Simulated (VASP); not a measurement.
A VASP calculation is set up with these files.

POSCAR:
```
AlN
1
    0.0000000000     2.1900000000     2.1900000000
    2.1900000000     0.0000000000     2.1900000000
    2.1900000000     2.1900000000     0.0000000000
Al N
1 1
Direct
  0.0000000000   0.0000000000   0.0000000000
  0.2500000000   0.2500000000   0.2500000000
```

### KPOINTS
```
Automatic mesh
0
Gamma
8 8 8
0 0 0
```

INCAR:
```
SYSTEM = AlN
PREC = Accurate
ENCUT = 520
EDIFF = 1E-6
NELM = 100
ALGO = Normal
LREAL = .FALSE.
LASPH = .TRUE.
ISMEAR = 1
SIGMA = 0.5
GGA = PE
LWAVE = .FALSE.
LCHARG = .FALSE.
ISIF = 2
```

POTCAR, in this order: Al N (PBE.64 set). Program: vasp_std.

Q: One choice in this input is risky. Which, and does it do harm here?

A: The risk: Methfessel-Paxton smearing was used on a material with a gap. With SIGMA = 0.5 it does slight harm here: the run (PBE GGA, plane waves, VASP's PBE PAW potentials (set 64)) converges, but states near the valence band top get occupations above and below 2. The free energy is -14.8368 eV, against -14.8444 eV with the safe setting (ISMEAR = 0, SIGMA = 0.05), and the pressure 2.83 GPa against 2.88 GPa. The energy extrapolated to zero smearing (E0), -14.8435 eV, lies closer.
OSZICAR:
```
       N       E                     dE             d eps       ncg     rms          rms(c)
DAV:   1     0.108033162498E+02    0.10803E+02   -0.39461E+03   496   0.823E+02
DAV:   2    -0.166977395855E+02   -0.27501E+02   -0.26448E+02   616   0.144E+02
DAV:   3    -0.171946854869E+02   -0.49695E+00   -0.49595E+00   600   0.247E+01
DAV:   4    -0.171959565322E+02   -0.12710E-02   -0.12710E-02   648   0.115E+00
DAV:   5    -0.171959576869E+02   -0.11547E-05   -0.11548E-05   584   0.331E-02    0.857E+00
DAV:   6    -0.148521053678E+02    0.23439E+01   -0.13516E+01   504   0.236E+01    0.291E+00
DAV:   7    -0.148429073411E+02    0.91980E-02   -0.10504E-01   480   0.337E+00    0.199E+00
DAV:   8    -0.148370034783E+02    0.59039E-02   -0.18617E-02   504   0.189E+00    0.409E-01
DAV:   9    -0.148366988707E+02    0.30461E-03   -0.80421E-04   640   0.228E-01    0.207E-01
DAV:  10    -0.148368059503E+02   -0.10708E-03   -0.26308E-04   496   0.140E-01    0.317E-02
DAV:  11    -0.148368047349E+02    0.12155E-05   -0.62312E-06   608   0.198E-02    0.147E-02
DAV:  12    -0.148368048975E+02   -0.16263E-06   -0.11141E-06   416   0.103E-02
   1 F= -.14836805E+02 E0= -.14843535E+02  d E =0.201892E-01
```

The compound is AlN in the zinc blende structure, a metastable form; wurtzite is the usual one. The cell was not relaxed at this level.
